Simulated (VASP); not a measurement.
VASP runs on HgSe share one base input (LDA (Ceperley-Alder, Perdew-Zunger), plane waves, VASP's LDA PAW potentials (set 64)) and change the settings named in each case.

**KPOINTS**
```
Regular mesh
0
Gamma
  11 11 1
0 0 0
```

INCAR:
```
ISMEAR = 1   ! Methfessel-Paxton
LASPH = .TRUE.
ALGO = Normal
LCHARG = .FALSE.
LREAL = .FALSE.   ! projection in real space or not
ENCUT = 300   ! plane-wave cut-off (eV)
LMAXMIX = 6   ! l cut-off of mixed one-centre charges
ISIF = 2   ! forces and stress, cell fixed
EDIFF = 1E-6
LWAVE = .FALSE.
NELM = 100
SYSTEM = HgSe
SIGMA = 0.1   ! width (eV)
PREC = Accurate
```

File POSCAR:
```
HgSe
1.0
  4.3350760000   0.0000000000   0.0000000000
 -4.3350760000   4.3350760000   0.0000000000
  0.0000000000   0.0000000000  22.8371000000
Hg Se
4 4
Direct
  0.0000000000   0.0000000000   0.4661010000
  0.0000000000   0.5000000000   0.3305190000
  0.0000000000   0.0000000000   0.7372700000
  0.0000000000   0.5000000000   0.6016880000
  0.5000000000   0.5000000000   0.2627300000
  0.5000000000   0.0000000000   0.3983120000
  0.5000000000   0.5000000000   0.5338940000
  0.5000000000   0.0000000000   0.6694760000
```

POTCAR, in this order: Hg Se (LDA.64 set). Program: vasp_std.

```
change                                       E(σ→0) (eV/atom)  −TS (eV)
-------------------------------------------  ----------------  --------
base run                                              -2.3887   -0.0060
NEDOS = 601, KPOINTS 17×17×1 Γ-centred mesh           -2.3889   -0.0037
NEDOS = 601, KPOINTS 22×22×1 Γ-centred mesh           -2.3890   -0.0032
NEDOS = 601, KPOINTS 17×17×1 Γ-centred mesh           -2.3889   -0.0037
```
 Energies of different potentials or functionals have different zeros. The cell holds a wide vacuum, so values per volume refer to the whole cell.

The cell is an unreconstructed (001) slab of zinc-blende HgSe with vacuum, not a layered material. It is polar, with Se on one face and Hg on the other, and was run at fixed positions without a dipole correction, so its energy is not that of bulk HgSe.
